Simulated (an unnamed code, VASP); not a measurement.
**SiC in two plane-wave programs**

Aim: how closely do two programs agree when they are given the same cell, functional and k mesh? Of the first pair: The cell is taken from a series of runs on this material, whose earlier steps may have relaxed, scaled, displaced or heated it; both programs get it as it stands.

Main program and level: unnamed code; plane waves, with VASP 6.6.1 beside it; PBEsol.

## Step 1: The structure

The structure is cubic, space group Fm-3m (No. 225). Conventional cell: a = 4.050 Å, b = 4.050 Å, c = 4.050 Å, α = 90.00°, β = 90.00°, γ = 90.00°. Nearest to Si lie 6 C at 2.02 Å. Nearest to C lie 6 Si at 2.02 Å. Farther neighbours are not listed.

## Step 2: VASP: relaxation of cell and atoms, PBEsol

The relaxed volume is the usual yardstick between codes: in a stiff, nearly cubic crystal its relative difference is about their pressure difference at one cell divided by the bulk modulus.

Lines of VASP's logs that name or quote its potential files are left out.

The input, INCAR:

```
SYSTEM = SiC
PREC = Accurate
ENCUT = 600
EDIFF = 1E-07
NELM = 120
ISMEAR = -1
SIGMA = 0.05
LREAL = .FALSE.
ALGO = Normal
GGA = PS
NBANDS = 10
LORBIT = 11
LWAVE = .FALSE.
LCHARG = .FALSE.
ISIF = 3
IBRION = 2
NSW = 80
EDIFFG = -0.005
LASPH = .TRUE.
GGA_COMPAT = .FALSE.
NELMIN = 4
KPAR = 2
```

The input, POSCAR:

```
SiC
1.0
    0.0000000000      2.0250000000      2.0250000000
    2.0250000000      0.0000000000      2.0250000000
    2.0250000000      2.0250000000      0.0000000000
Si C
1 1
Direct
    0.0000000000      0.0000000000      0.0000000000
    0.5000000000      0.5000000000      0.5000000000
```

The input, KPOINTS:

```
Automatic mesh
0
Gamma
18 18 18
0 0 0
```

Potentials, in the order of the species: Si and C (PBE family, release 64).

Launch:

```console
$ mpirun -np 2 vasp_std
```

Numbers of over 12 decimals in the logs are rounded to 6 here.

The log of the run:

```text
[banner, memory and clock lines left out]
running    2 mpi-ranks, on    1 nodes
 distrk:  each k-point on    1 cores,    2 groups
 distr:  one band on    1 cores,    1 groups

 POSCAR found type information on POSCAR SiC
 POSCAR found :  2 types and       2 ions
|                                                                             |
|               ----> ADVICE to this user running VASP <----                  |
|                                                                             |
|     You enforced a specific xc type in the INCAR file but a different       |
|     [... a line on the potential file left out ...]
|     I HOPE YOU KNOW WHAT YOU ARE DOING!                                     |
|                                                                             |

 LDA part: xc-table for (Slater+PW92), standard interpolation
 POSCAR, INCAR and KPOINTS ok, starting setup
 FFT: planning ... GRIDC
 FFT: planning ... GRID_SOFT
 FFT: planning ... GRID
 WAVECAR not read
 entering main loop
       N       E                     dE             d eps       ncg     rms          rms(c)
DAV:   1     0.426131408984E+01    0.42613E+01   -0.45334E+03  4096   0.782E+02
DAV:   2    -0.153808930612E+02   -0.19642E+02   -0.18459E+02  5118   0.116E+02
DAV:   3    -0.159443117107E+02   -0.56342E+00   -0.56039E+00  4820   0.163E+01
DAV:   4    -0.159456598170E+02   -0.13481E-02   -0.13480E-02  4846   0.920E-01
DAV:   5    -0.159456626457E+02   -0.28288E-05   -0.28288E-05  4738   0.386E-02    0.814E+00
DAV:   6    -0.146381942847E+02    0.13075E+01   -0.45803E+00  4028   0.105E+01    0.357E+00
DAV:   7    -0.146083197526E+02    0.29875E-01   -0.29884E-01  5054   0.337E+00    0.142E+00
DAV:   8    -0.146041234855E+02    0.41963E-02   -0.66629E-03  4282   0.594E-01    0.312E-01
DAV:   9    -0.146036791605E+02    0.44432E-03   -0.10729E-03  4680   0.193E-01    0.124E-01
DAV:  10    -0.146036853007E+02   -0.61402E-05   -0.28717E-05  4860   0.459E-02    0.212E-02
DAV:  11    -0.146036847251E+02    0.57559E-06   -0.44382E-06  4460   0.127E-02    0.944E-04
DAV:  12    -0.146036845513E+02    0.17385E-06   -0.79408E-08  3220   0.246E-03    0.681E-04
DAV:  13    -0.146036845180E+02    0.33288E-07   -0.73549E-09  2354   0.619E-04
   1 F= -.14603685E+02 E0= -.14602424E+02  d E =-.146037E+02
 curvature:   0.00 expect dE= 0.000E+00 dE for cont linesearch  0.000E+00
 trial: gam= 0.00000 g(F)=  0.113E-61 g(S)=  0.491E-02 ort = 0.000E+00 (trialstep = 0.100E+01)
 search vector abs. value=  0.491E-02
 bond charge predicted
       N       E                     dE             d eps       ncg     rms          rms(c)
DAV:   1    -0.146053546985E+02   -0.16701E-02   -0.86206E-02  4104   0.219E+00    0.334E-01
DAV:   2    -0.146042704035E+02    0.10843E-02   -0.22611E-03  4470   0.299E-01    0.169E-01
DAV:   3    -0.146039873076E+02    0.28310E-03   -0.30158E-04  4350   0.116E-01    0.457E-02
DAV:   4    -0.146039404944E+02    0.46813E-04   -0.45159E-05  4090   0.359E-02    0.170E-02
DAV:   5    -0.146039402811E+02    0.21337E-06   -0.12391E-06  4982   0.773E-03    0.106E-02
DAV:   6    -0.146039406110E+02   -0.32999E-06   -0.72405E-08  2486   0.194E-03    0.326E-03
DAV:   7    -0.146039404767E+02    0.13438E-06   -0.14491E-08  2082   0.788E-04    0.444E-04
DAV:   8    -0.146039404675E+02    0.92147E-08   -0.75082E-10  2052   0.235E-04
   2 F= -.14603940E+02 E0= -.14602764E+02  d E =-.255949E-03
 trial-energy change:   -0.000256  1 .order   -0.000229   -0.004914    0.004457
 step:   0.5288(harm=  0.5244)  dis= 0.00000  next Energy=   -14.604988 (dE=-0.130E-02)
 bond charge predicted
       N       E                     dE             d eps       ncg     rms          rms(c)
DAV:   1    -0.146053086500E+02   -0.13682E-02   -0.18968E-02  4110   0.102E+00    0.157E-01
DAV:   2    -0.146050662265E+02    0.24242E-03   -0.50073E-04  4446   0.140E-01    0.795E-02
DAV:   3    -0.146050025116E+02    0.63715E-04   -0.65624E-05  4320   0.539E-02    0.217E-02
DAV:   4    -0.146049913040E+02    0.11208E-04   -0.10077E-05  4066   0.169E-02    0.788E-03
DAV:   5    -0.146049909301E+02    0.37392E-06   -0.26678E-07  4428   0.361E-03    0.489E-03
DAV:   6    -0.146049907265E+02    0.20359E-06   -0.15313E-08  2052   0.927E-04    0.147E-03
DAV:   7    -0.146049907803E+02   -0.53865E-07   -0.35264E-09  2024   0.383E-04
   3 F= -.14604991E+02 E0= -.14603768E+02  d E =-.130626E-02
 curvature:  -0.26 expect dE=-0.137E-08 dE for cont linesearch -0.137E-08
 trial: gam= 0.00000 g(F)=  0.195E-61 g(S)=  0.521E-08 ort =-0.506E-05 (trialstep = 0.906E+00)
 search vector abs. value=  0.531E-08
 reached required accuracy - stopping structural energy minimisation
```

Hardware: 2 MPI ranks of AMD EPYC 9R45 (Zen 5), shared host.

OUTCAR, selected parts (step 2):

```text
ion  position               nearest neighbor table
   1  0.000  0.000  0.000-   2 2.02   2 2.02   2 2.02   2 2.02   2 2.02   2 2.02
   2  0.500  0.500  0.500-   1 2.02   1 2.02   1 2.02   1 2.02   1 2.02   1 2.02

  LATTYP: Found a face centered cubic cell.
 ALAT       =     4.0500000000

 Subroutine GETGRP returns: Found 48 space group operations
 (whereof 48 operations were pure point group operations)

The static configuration has the point symmetry O_h .

 Found    195 irreducible k-points:

   k-points           NKPTS =    195   k-points in BZ     NKDIM =    195   number of bands    NBANDS=     10

   dimension x,y,z NGX =    24 NGY =   24 NGZ =   24
   dimension x,y,z NGXF=    48 NGYF=   48 NGZF=   48

   ENCUT  =  600.0 eV  44.10 Ry    6.64 a.u.   5.72  5.72  5.72*2*pi/ulx,y,z

   NELECT =       8.0000    total number of electrons

 k-points in reciprocal lattice and weights: Automatic mesh
   0.00000000  0.00000000  0.00000000       0.000
   0.05555556  0.00000000  0.00000000       0.001
   0.11111111  0.00000000  0.00000000       0.001
   0.16666667  0.00000000  0.00000000       0.001
   0.22222222  0.00000000  0.00000000       0.001
   0.27777778  0.00000000  0.00000000       0.001
   0.33333333  0.00000000  0.00000000       0.001
   0.38888889  0.00000000  0.00000000       0.001
   0.44444444  0.00000000  0.00000000       0.001
[...]
-0.27777778  0.44444444  0.22222222       0.004
  -0.27777778  0.50000000  0.22222222       0.002

 average (electrostatic) potential at core
       1 -77.5587       2 -41.6380

 E-fermi :  12.4423

 k-point     1 :       0.0000    0.0000    0.0000
  band No.  band energies     occupation
      1      -6.0913      2.00000
      2      12.5043      0.44901
      3      12.5043      0.44901
      4      12.5043      0.44901
      5      20.1723      0.00000
      6      21.3644      0.00000
    ...

 k-point     2 :       0.0556    0.0000    0.0000
  band No.  band energies     occupation
      1      -6.0157      2.00000
      2      12.0720      1.99879
      3      12.4547      0.87671
      4      12.4547      0.87671
      5      20.3068      0.00000
      6      21.2543      0.00000
      7      21.5013      0.00000
      8      21.5013      0.00000
      9      24.2815      0.00000
    ...

 k-point     3 :       0.1111    0.0000    0.0000
  band No.  band energies     occupation
      1      -5.7891      2.00000
      2      10.9552      2.00000
      3      12.3205      1.83910
      4      12.3205      1.83910
      5      20.1770      0.00000
      6      21.5318      0.00000
      7      21.7302      0.00000
      8      21.7302      0.00000
      9      23.2346      0.00000
    ...

  Total        0.0002683      0.0002683      0.0002683      0.0000000     -0.0000000      0.0000000
  in kB        0.0261450      0.0261450      0.0261450      0.0000000     -0.0000000      0.0000000
  external PRESSURE =       0.0261450 kB  Pullay stress =       0.0000000 kB

  energy-cutoff  :      600.00
  volume of cell :       16.44
      direct lattice vectors                 reciprocal lattice vectors
     0.000000000  2.018269506  2.018269506    -0.247736984  0.247736984  0.247736984
     2.018269506  0.000000000  2.018269506     0.247736984 -0.247736984  0.247736984
     2.018269506  2.018269506 -0.000000000     0.247736984  0.247736984 -0.247736984

 POSITION                                       TOTAL-FORCE (eV/Angst)
 -----------------------------------------------------------------------------------
      0.00000      0.00000      0.00000         0.000000      0.000000     -0.000000
      2.01827      2.01827      2.01827        -0.000000     -0.000000      0.000000
 -----------------------------------------------------------------------------------
    total drift:                               -0.000000     -0.000000      0.000000

  FREE ENERGIE OF THE ION-ELECTRON SYSTEM (eV)
  ---------------------------------------------------
  free  energy   TOTEN  =       -14.6049907803 eV

  energy  without entropy=      -14.6025454787  energy(sigma->0) =      -14.60376813

 reached required accuracy - stopping structural energy minimisation

 total charge
# of ion       s       p       d       tot
------------------------------------------
    1        0.658   0.847   0.000   1.506
    2        0.835   1.695   0.000   2.530
--------------------------------------------------
tot          1.494   2.542   0.000   4.036

[... 3 further parts left out ...]
```

## Step 3: unnamed code: relaxation of cell and atoms, PBEsol

The unnamed code runs on its PAW soft_1 files.

The same cell, functional, mesh and smearing now go to the unnamed code.

The input, input.yaml:

```yaml
crystal:
  lattice:
    - [0.0, 2.025, 2.025]
    - [2.025, 0.0, 2.025]
    - [2.025, 2.025, 0.0]
  atoms:
    - { symbol: Si, position: [0.0, 0.0, 0.0] }
    - { symbol: C, position: [0.5, 0.5, 0.5] }
kpoints:
  mp_grid: { grid: [18, 18, 18] }
scf:
  occupations: { method: fermi_dirac, width: 0.05 }
hamiltonian:
  xc: pbesol
  pseudopotentials: { kind: paw, paw: { folder: soft_1 }, xc_functional: pbe }
basis:
  ecutwfc: 600
output:
  forces: true
  stress: true
relax:
  f_tol: 0.005
  max_steps: 70
  cell: { stress_tol: 0.02, p_target: 0 }
```

Launch:

```console
$ dft run input.yaml --threads 4 --pin off --max-ram 10240MiB --backend cpu --events-out ev --progress --plain --runs-dir out
```

The log of the run:

```text
Engine: dft, aarch64-unknown-linux-gnu
Pseudopotentials: kind: paw
Pseudopotential: Si, paw, valence charge 4, recommended cutoff 420 eV (normal), soft_1/Si.paw
Pseudopotential: C, paw, valence charge 4, recommended cutoff 420 eV (normal), soft_1/C.paw
Functional definition: PBEsol
  exchange = pbesol_x
  correlation = pbesol_c
Crystal: 2 atoms, lattice volume = 16.608 Å³
Basis set: ecut = 600 eV, 537 PW (Γ), exchange–correlation on 48×48×48 points (8 copies of the dense FFT grid, shifted against one another)
Bands: 8, of which v1, the nominal top of the filled ones, is band 4 counted from 1 (3 counted from 0)
Symmetry: 48 space group operations
Space group: Fm-3m (ITA 225), of the structure as read, at distance tolerance 2.6e-5 Å
k-points: 195 of 5832
Non-local potential: Si, projectors of the file, l = 0: 2, l = 1: 2, l = 2: 1
Non-local potential: C, projectors of the file, l = 0: 2, l = 1: 2, l = 2: 1
PAW form: soft (Blöchl's): semilocal exchange-correlation on the pseudo side does not see the compensation charge
PAW frozen core: Si, regenerated for the run's functional, and the local potential with it (the file was generated under x = pbe(κ = 0.804, μ = 0.219515), c = pbe(β = 0.066725))
PAW frozen core: C, regenerated for the run's functional, and the local potential with it (the file was generated under x = pbe(κ = 0.804, μ = 0.219515), c = pbe(β = 0.066725))
PAW one-centre angular grid: Si, 110 points (default); XC on 64 Gauss nodes
PAW one-centre angular grid: C, 110 points (default); XC on 64 Gauss nodes
Initial density: superposition of atomic densities (chi_scale 0.1, normalization cell, long waves kept (reshape's long-wave potential 0.00 eV rms))
Initial wavefunctions: pseudopotential atomic-orbital guess
Functional: x = pbesol(κ = 0.804, μ = 0.123457), c = pbesol(β = 0.046)
SCF iter   1: F=—  HF=-868.435315 eV  |F-HF|=—  |Δ(HF+E_count)|=         —  Δρ=1.29e-1  dr2=3.24e0  ethr=3.10e-3  ⟨swp⟩=5.3  Hψ=12233  notcnv=0
preconditioner: auto → none  [insulator: Δε(μ)=0.437 eV  Ē_g=15.429 eV  σ=0.050 eV  W_gap=0.95  n_scr=0 (ndim 8)  ℏωp=25.8 eV  f_vac=0.000  D(μ)=0.00/eV (n_scr^D=0)  ε∞_Penn≈3.8]
SCF iter   2: F=—  HF=-867.443579 eV  |F-HF|=—  |Δ(HF+E_count)|=   9.92e-1  Δρ=4.11e-2  dr2=1.71e-1  ethr=3.10e-3  ⟨swp⟩=3.0  Hψ=5325  notcnv=0
SCF iter   3: F=—  HF=-867.400366 eV  |F-HF|=—  |Δ(HF+E_count)|=   4.32e-2  Δρ=1.55e-2  dr2=1.71e-2  ethr=2.13e-3  ⟨swp⟩=2.8  Hψ=3044  notcnv=0
SCF iter   4: F=—  HF=-867.400600 eV  |F-HF|=—  |Δ(HF+E_count)|=   2.34e-4  Δρ=5.69e-4  dr2=3.67e-5  ethr=2.14e-4  ⟨swp⟩=2.2  Hψ=2437  notcnv=0
SCF iter   5: F=—  HF=-867.400600 eV  |F-HF|=—  |Δ(HF+E_count)|=   6.54e-7  Δρ=8.22e-5  dr2=7.03e-7  ethr=4.59e-7  ⟨swp⟩=2.2  Hψ=2320  notcnv=0
SCF iter   6: F=-867.400600 eV  HF=-867.400600 eV  |F-HF|=3.58e-9  |Δ(HF+E_count)|=   1.76e-8  Δρ=1.17e-5  dr2=5.05e-9  ethr=1.25e-9  ⟨swp⟩=4.4  Hψ=4781  notcnv=0
SCF 1 converged in 6 iterations: F = -867.400600 eV  dr2 = 5.05e-9
  greatest PAW one-centre occupation: 0.645 electrons in one spin orbital (limit 2), on the C atom at site 1 (counted from 0), in its partial waves of l = 0
relax step   1: F+E_penalty+E_count = -867.40060046 eV  Δ(F+E_penalty+E_count) = +0.000e0 eV  max|allowed force component| = 1.696e-29 eV/Å  Δτ_max = 0.0000 Å  P = -2.917 GPa  Ω = 16.608 Å³  (6 SCF iters, dr2 threshold 1.00e-7 eV, accepted)
[...]
relax step   2: F+E_penalty+E_count = -867.40183586 eV  Δ(F+E_penalty+E_count) = -1.235e-3 eV  max|allowed force component| = 6.048e-30 eV/Å  Δτ_max = 0.0000 Å  P = -1.613 GPa  Ω = 16.521 Å³  energy of the carried Pulay correction = +1.216e-5 eV  (4 SCF iters, dr2 threshold 2.00e-7 eV, accepted)
[...]
relax step   3: F+E_penalty+E_count = -867.40237927 eV  Δ(F+E_penalty+E_count) = -5.434e-4 eV  max|allowed force component| = 5.522e-30 eV/Å  Δτ_max = 0.0000 Å  P = +0.020 GPa  Ω = 16.415 Å³  energy of the carried Pulay correction = +2.712e-5 eV  (4 SCF iters, dr2 threshold 2.00e-7 eV, accepted)
[...]
relax step   4: F+E_penalty+E_count = -867.40235313 eV  Δ(F+E_penalty+E_count) = +2.614e-5 eV  max|allowed force component| = 4.996e-30 eV/Å  Δτ_max = 0.0000 Å  P = +0.019 GPa  Ω = 16.415 Å³  stress off target by 1.94e-2 GPa  SCF on the basis re-selected at this cell (its energy is not comparable with the rows above)  (3 SCF iters)
basis re-selected at this cell: Δ(F+E_penalty+E_count) = +2.614e-5 eV, ΔP = -0.000 GPa vs the last step (what re-selecting the basis moved, of the pressure what is left beyond the Pulay correction that the steps carried, after the strain that the cell walked since its last selection, with what the two solves' SCF thresholds leave and, on support functions, any second-order correction that the steps lacked; it is no m [...]
SCF converged after 3 iterations
Free energy (F): -867.402353 eV
Harris-Foulkes:  -867.402353 eV  (|F-HF|=4.55e-13)
Internal energy: -867.399923 eV  (E = F + TS)
E sigma→0 (E₀):  -867.401138 eV
Entropy (-TS):   -0.002430 eV (-1.215 meV/atom)
Fermi energy:    14.188451 eV
--- Per-component energies (eV) ---
  E_band       = 55.487855
  E_kinetic    = 137.451327
  E_local      = -43.266237  (includes V_loc(G=0)·N_el)
  E_nonlocal   = 43.525470
  E_hartree    = 18.826645
  E_xc         = -106.212732
  E_vxc        = -110.506064  (∫ρ·V_xc dr)
  E_paw        = -593.708553  (= ΣΔE_a)
  E_vpaw       = -9.369937  (= ΣTr[D̂ρ^β])
  E_aug_tail   = 0.000008  (compensation charges beyond the density's cutoff)
  E_ewald      = -324.068514
  E_core_change = 0.052661  (= ΣΔE_core)
  E_smearing   = -0.002430  (= −TS)
  E_closure    = -0.000000  (closes the sum)
  Σ components = -867.402353   (vs F -867.402353, Δ=0.00e0)
--- Forces (eV/Å), atoms counted from 1 ---
  atom   1  Si    -0.00000000     0.00000000     0.00000000
  atom   2  C      0.00000000    -0.00000000     0.00000000
  max |Σ_I F_I| component: 9.53e-30 eV/Å
--- Stress (GPa, compression-positive) ---
        0.019395      -0.000000      -0.000000
       -0.000000       0.019395       0.000000
       -0.000000      -0.000000       0.019395
  P = ⅓ Tr σ = 0.0194 GPa (0.194 kbar)
--- Relaxed structure (3 steps of the walk, 3 accepted, 1 SCFs on fresh bases) ---
  F+E_penalty+E_count = -867.40235313 eV   max|allowed force component| = 4.996e-30 eV/Å   (the final SCF, on the basis selected at the relaxed cell)
  cell:  # Å, volume = 16.4153 Å³
    - [0, 2.017158, 2.017158]
    - [2.017158, 0, 2.017158]
    - [2.017158, 2.017158, 0]
  atoms:
    - { symbol: Si, position: [0, 0, 0] }
    - { symbol: C, position: [0.500000, 0.500000, 0.500000] }
```

It took 2.5 s on 4 threads of Arm Neoverse V2, shared host; peak memory 0.34 GiB.

[end of part 1 of 2]

[Lines on the potential files, build, host, timing and source positions are cut from VASP's logs without a mark.]

[Logs are printed without paths, hosts, clocks, repeated set-up lines and the standing remarks that a program may print on its own settings, such as how far it seeks lower states.]

[Hosts, paths, dates, database ids (printed as entryN), source tags and the programs' standing remarks are cut or masked in the printed files.]

[VASP runs that did not converge can be left out without a line of their own.]
